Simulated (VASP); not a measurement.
OSZICAR of a VASP run on WSe2:

OSZICAR:
```
...
DAV:   1    -0.225822255812E+02   -0.14412E+01   -0.58405E+01   646   0.661E+01    0.600E+00
DAV:   2    -0.218526061612E+02    0.72962E+00   -0.46633E+00   811   0.135E+01    0.324E+00
DAV:   3    -0.215968453820E+02    0.25576E+00   -0.99637E-01   725   0.685E+00    0.204E+00
DAV:   4    -0.215417914272E+02    0.55054E-01   -0.18602E-01   849   0.259E+00    0.951E-01
DAV:   5    -0.215323181357E+02    0.94733E-02   -0.16977E-02   850   0.840E-01    0.322E-01
DAV:   6    -0.215292922589E+02    0.30259E-02   -0.34940E-03   845   0.322E-01    0.105E-01
DAV:   7    -0.215278106941E+02    0.14816E-02   -0.38200E-03   779   0.287E-01    0.686E-02
DAV:   8    -0.215285169490E+02   -0.70625E-03   -0.25675E-03   651   0.217E-01    0.388E-02
DAV:   9    -0.215290072445E+02   -0.49030E-03   -0.32742E-04   778   0.813E-02    0.196E-02
DAV:  10    -0.215292736998E+02   -0.26646E-03   -0.10300E-04   735   0.444E-02    0.117E-02
DAV:  11    -0.215293401804E+02   -0.66481E-04   -0.33670E-05   713   0.220E-02    0.560E-03
DAV:  12    -0.215293391242E+02    0.10563E-05   -0.42507E-06   607   0.733E-03
   2 F= -.21529339E+02 E0= -.21529339E+02  d E =-.388327E+00
       N       E                     dE             d eps       ncg     rms          rms(c)
DAV:   1    -0.215965577053E+02   -0.67218E-01   -0.18596E+00   646   0.120E+01    0.112E+00
DAV:   2    -0.215631114511E+02    0.33446E-01   -0.24222E-01   790   0.281E+00    0.668E-01
DAV:   3    -0.215538919391E+02    0.92195E-02   -0.46783E-02   705   0.147E+00    0.419E-01
DAV:   4    -0.215500459144E+02    0.38460E-02   -0.11925E-02   852   0.609E-01    0.234E-01
DAV:   5    -0.215493719532E+02    0.67396E-03   -0.18572E-03   847   0.264E-01    0.625E-02
DAV:   6    -0.215491956197E+02    0.17633E-03   -0.13428E-04   818   0.698E-02    0.320E-02
DAV:   7    -0.215490932086E+02    0.10241E-03   -0.15752E-04   797   0.559E-02    0.122E-02
DAV:   8    -0.215491221221E+02   -0.28914E-04   -0.95409E-05   839   0.390E-02    0.164E-02
DAV:   9    -0.215492197955E+02   -0.97673E-04   -0.15847E-05   589   0.220E-02    0.474E-03
DAV:  10    -0.215492669844E+02   -0.47189E-04   -0.36717E-06   566   0.979E-03    0.236E-03
DAV:  11    -0.215493127466E+02   -0.45762E-04   -0.34119E-06   580   0.536E-03    0.108E-03
DAV:  12    -0.215493188536E+02   -0.61070E-05   -0.18511E-07   371   0.190E-03
   3 F= -.21549319E+02 E0= -.21549319E+02  d E =-.408307E+00
       N       E                     dE             d eps       ncg     rms          rms(c)
DAV:   1    -0.215496868805E+02   -0.37413E-03   -0.15625E-02   646   0.110E+00    0.101E-01
DAV:   2    -0.215494035451E+02    0.28334E-03   -0.18171E-03   792   0.245E-01    0.593E-02
DAV:   3    -0.215493232588E+02    0.80286E-04   -0.36899E-04   730   0.131E-01    0.382E-02
DAV:   4    -0.215492810219E+02    0.42237E-04   -0.95085E-05   871   0.541E-02    0.208E-02
DAV:   5    -0.215492771342E+02    0.38877E-05   -0.13797E-05   435   0.234E-02
   4 F= -.21549277E+02 E0= -.21549277E+02  d E =-.408265E+00
       N       E                     dE             d eps       ncg     rms          rms(c)
DAV:   1    -0.216171621836E+02   -0.67881E-01   -0.29502E+00   646   0.130E+01    0.139E+00
DAV:   2    -0.215912665923E+02    0.25896E-01   -0.28047E-01   678   0.325E+00    0.739E-01
DAV:   3    -0.215833625532E+02    0.79040E-02   -0.23374E-02   646   0.112E+00    0.293E-01
DAV:   4    -0.215802634597E+02    0.30991E-02   -0.10142E-02   834   0.549E-01    0.134E-01
DAV:   5    -0.215797948575E+02    0.46860E-03   -0.91320E-04   815   0.175E-01    0.350E-02
DAV:   6    -0.215796586978E+02    0.13616E-03   -0.13729E-04   821   0.567E-02    0.203E-02
DAV:   7    -0.215796216397E+02    0.37058E-04   -0.68169E-05   815   0.343E-02    0.918E-03
DAV:   8    -0.215796606387E+02   -0.38999E-04   -0.15648E-05   513   0.214E-02    0.659E-03
DAV:   9    -0.215797435738E+02   -0.82935E-04   -0.24070E-05   666   0.171E-02    0.288E-03
DAV:  10    -0.215797851918E+02   -0.41618E-04   -0.30959E-06   551   0.723E-03    0.266E-03
DAV:  11    -0.215798133372E+02   -0.28145E-04   -0.12617E-06   551   0.324E-03    0.829E-04
DAV:  12    -0.215798276768E+02   -0.14340E-04   -0.75945E-07   492   0.241E-03    0.866E-04
DAV:  13    -0.215798311420E+02   -0.34652E-05   -0.18048E-07   381   0.148E-03
   5 F= -.21579831E+02 E0= -.21579831E+02  d E =-.305540E-01
       N       E                     dE             d eps       ncg     rms          rms(c)
DAV:   1    -0.217697800248E+02   -0.18995E+00   -0.12355E+01   646   0.267E+01    0.298E+00
DAV:   2    -0.216628240836E+02    0.10696E+00   -0.12051E+00   678   0.685E+00    0.154E+00
DAV:   3    -0.216302119002E+02    0.32612E-01   -0.93099E-02   646   0.230E+00    0.630E-01
DAV:   4    -0.216169857626E+02    0.13226E-01   -0.40498E-02   825   0.110E+00    0.296E-01
DAV:   5    -0.216147187667E+02    0.22670E-02   -0.39750E-03   815   0.363E-01    0.760E-02
DAV:   6    -0.216139409881E+02    0.77778E-03   -0.70070E-04   815   0.124E-01    0.422E-02
DAV:   7    -0.216136519515E+02    0.28904E-03   -0.30612E-04   840   0.716E-02    0.198E-02
DAV:   8    -0.216137500084E+02   -0.98057E-04   -0.78164E-05   809   0.478E-02    0.141E-02
DAV:   9    -0.216139267728E+02   -0.17676E-03   -0.92160E-05   794   0.356E-02    0.621E-03
DAV:  10    -0.216140537712E+02   -0.12700E-03   -0.68950E-06   568   0.145E-02    0.654E-03
DAV:  11    -0.216141500744E+02   -0.96303E-04   -0.30506E-06   597   0.621E-03    0.162E-03
DAV:  12    -0.216141876560E+02   -0.37582E-04   -0.16223E-06   562   0.390E-03    0.198E-03
DAV:  13    -0.216142024054E+02   -0.14749E-04   -0.59277E-07   473   0.306E-03    0.630E-04
DAV:  14    -0.216142050041E+02   -0.25987E-05   -0.93974E-08   339   0.130E-03
   6 F= -.21614205E+02 E0= -.21614205E+02  d E =-.649279E-01
       N       E                     dE             d eps       ncg     rms          rms(c)
DAV:   1    -0.216406412998E+02   -0.26439E-01   -0.18786E+00   646   0.104E+01    0.113E+00
DAV:   2    -0.216238601974E+02    0.16781E-01   -0.17567E-01   686   0.261E+00    0.598E-01
DAV:   3    -0.216189859959E+02    0.48742E-02   -0.13090E-02   646   0.870E-01    0.238E-01
DAV:   4    -0.216170233429E+02    0.19627E-02   -0.61111E-03   837   0.431E-01    0.104E-01
DAV:   5    -0.216167271506E+02    0.29619E-03   -0.53827E-04   823   0.134E-01    0.281E-02
DAV:   6    -0.216166397571E+02    0.87394E-04   -0.88595E-05   820   0.454E-02    0.166E-02
DAV:   7    -0.216166202450E+02    0.19512E-04   -0.46939E-05   782   0.288E-02    0.785E-03
DAV:   8    -0.216166543758E+02   -0.34131E-04   -0.10363E-05   421   0.182E-02    0.573E-03
DAV:   9    -0.216167288857E+02   -0.74510E-04   -0.19277E-05   630   0.152E-02    0.253E-03
DAV:  10    -0.216167698280E+02   -0.40942E-04   -0.23627E-06   537   0.662E-03    0.236E-03
DAV:  11    -0.216167991501E+02   -0.29322E-04   -0.11875E-06   562   0.310E-03    0.846E-04
DAV:  12    -0.216168149143E+02   -0.15764E-04   -0.70060E-07   492   0.279E-03    0.751E-04
DAV:  13    -0.216168179447E+02   -0.30304E-05   -0.69282E-08   355   0.122E-03
   7 F= -.21616818E+02 E0= -.21616818E+02  d E =-.675408E-01
       N       E                     dE             d eps       ncg     rms          rms(c)
DAV:   1    -0.217753002138E+02   -0.15849E+00   -0.49604E+00   646   0.199E+01    0.189E+00
DAV:   2    -0.216608635958E+02    0.11444E+00   -0.78728E-01   782   0.527E+00    0.115E+00
DAV:   3    -0.216304724661E+02    0.30391E-01   -0.10228E-01   672   0.224E+00    0.567E-01
DAV:   4    -0.216178149767E+02    0.12657E-01   -0.38387E-02   845   0.112E+00    0.351E-01
DAV:   5    -0.216162407509E+02    0.15742E-02   -0.54443E-03   848   0.504E-01    0.974E-02
DAV:   6    -0.216154029847E+02    0.83777E-03   -0.90346E-04   783   0.200E-01    0.440E-02
DAV:   7    -0.216150451716E+02    0.35781E-03   -0.46095E-04   815   0.997E-02    0.258E-02
DAV:   8    -0.216149676737E+02    0.77498E-04   -0.26690E-04   841   0.625E-02    0.189E-02
DAV:   9    -0.216152187801E+02   -0.25111E-03   -0.51789E-05   742   0.372E-02    0.104E-02
DAV:  10    -0.216152865990E+02   -0.67819E-04   -0.44533E-06   498   0.123E-02    0.613E-03
DAV:  11    -0.216154363020E+02   -0.14970E-03   -0.11030E-05   604   0.112E-02    0.306E-03
DAV:  12    -0.216154532775E+02   -0.16975E-04   -0.32435E-07   427   0.313E-03    0.178E-03
DAV:  13    -0.216154812777E+02   -0.28000E-04   -0.11555E-06   526   0.465E-03    0.362E-04
DAV:  14    -0.216154831676E+02   -0.18899E-05   -0.36773E-08   335   0.126E-03
   8 F= -.21615483E+02 E0= -.21615483E+02  d E =0.133478E-02
       N       E                     dE             d eps       ncg     rms          rms(c)
DAV:   1    -0.216639823197E+02   -0.48501E-01   -0.13509E+00   646   0.104E+01    0.953E-01
DAV:   2    -0.216332451580E+02    0.30737E-01   -0.17632E-01   782   0.250E+00    0.574E-01
DAV:   3    -0.216254971314E+02    0.77480E-02   -0.23755E-02   711   0.109E+00    0.293E-01
DAV:   4    -0.216222300438E+02    0.32671E-02   -0.92874E-03   855   0.544E-01    0.169E-01
DAV:   5    -0.216222080930E+02    0.21951E-04   -0.13252E-03   818   0.254E-01    0.583E-02
DAV:   6    -0.216221911904E+02    0.16903E-04   -0.21521E-04   722   0.107E-01    0.223E-02
DAV:   7    -0.216224008349E+02   -0.20964E-03   -0.14509E-04   680   0.597E-02    0.150E-02
DAV:   8    -0.216226498027E+02   -0.24897E-03   -0.88928E-05   774   0.372E-02    0.940E-03
DAV:   9    -0.216228909772E+02   -0.24117E-03   -0.76255E-05   720   0.276E-02    0.461E-03
DAV:  10    -0.216229256000E+02   -0.34623E-04   -0.38420E-06   624   0.717E-03    0.351E-03
DAV:  11    -0.216229797190E+02   -0.54119E-04   -0.99704E-06   631   0.910E-03    0.177E-03
DAV:  12    -0.216229840905E+02   -0.43715E-05   -0.20910E-07   398   0.228E-03
   9 F= -.21622984E+02 E0= -.21622984E+02  d E =-.616615E-02
```

Task: Which electronic solver shows in the log?

Result: It is blocked Davidson (ALGO = Normal, or the opening steps of other solvers). The INCAR had ALGO = Normal.

Task: Can the final energy be trusted as converged?

Result: The calculation finished and met its thresholds. It stopped with EDIFF = 1E-5, NELM = 100, NSW = 50 and EDIFFG = -0.03 after 9 ionic steps (PBE GGA, plane waves, VASP's PBE PAW potentials (set 64)).

The cell is a sheet with vacuum, built from WSe2 (2H layered).
